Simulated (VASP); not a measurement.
Wanted: the native input for a VASP 6.6.1 run.

| Quantity | Value |
| --- | --- |
| Task | single point |
| Functional | PBEsol |
| Potentials or basis | VASP PAW PBE potentials, release 64 (Sr_sv, Ba_sv) |
| Cutoff | 520 eV |
| k mesh | 4 × 4 × 4 |
| Occupations | methfessel-paxton, width 0.05 eV |
| Spin | no spin polarisation |
| Dipole correction | no |
| Further INCAR settings | ALGO = Normal; EDIFF = 1e-07; NBANDS = 28 |

The structure of Ba3Sr lies in POSCAR:

```
Ba3Sr
1.0
    6.1550704247      0.0000000000      0.0000000000
    0.0000000000      6.1550704247      0.0000000000
    0.0000000000      0.0000000000      6.1550704247
Sr Ba
1 3
Direct
    0.0000000000      0.0000000000      0.0000000000
    0.0000000000      0.5000000000      0.5000000000
    0.5000000000      0.0000000000      0.5000000000
    0.5000000000      0.5000000000      0.0000000000
```

The cell was built by a generator and needn't be a form met in nature.

These files were run (other wordings do the same):

INCAR

```
ALGO     = Normal         # electronic algorithm
EDIFF    = 1E-7           # SCF threshold, eV
ENCUT    = 520            # plane-wave cutoff, eV
GGA      = PS             # functional
ISIF     = 2              # what is computed and relaxed
ISMEAR   = 1              # smearing method
LASPH    = T              # aspherical terms in the spheres
LCHARG   = F              # write CHGCAR
LREAL    = F              # projectors in reciprocal space
LWAVE    = F              # write WAVECAR
NBANDS   = 28             # bands
NELM     = 100            # most SCF steps
PREC     = Accurate       # precision mode
SIGMA    = 0.05           # smearing width, eV
```

KPOINTS

```
k-points
0
Gamma
  4 4 4
```

Potentials or basis: VASP PAW PBE potentials, release 64 (Sr_sv, Ba_sv).

The run is started by

```bash
$ cat potpaw_PBE.64/Sr_sv/POTCAR potpaw_PBE.64/Ba_sv/POTCAR > POTCAR
$ mpirun -np 1 vasp_std > vasp.out
```

It gave:

```yaml
Pressure: 0.1 GPa
Band_gap_on_the_k_mesh: none (metal or under the smearing width)
```

Caveat: the PAW data sets were made with another functional, which shifts forces and pressure a little.

Wall time 44 s on 1 thread of AMD EPYC 9R14 (Zen 4) (shared host), peak memory 0.31 GiB.
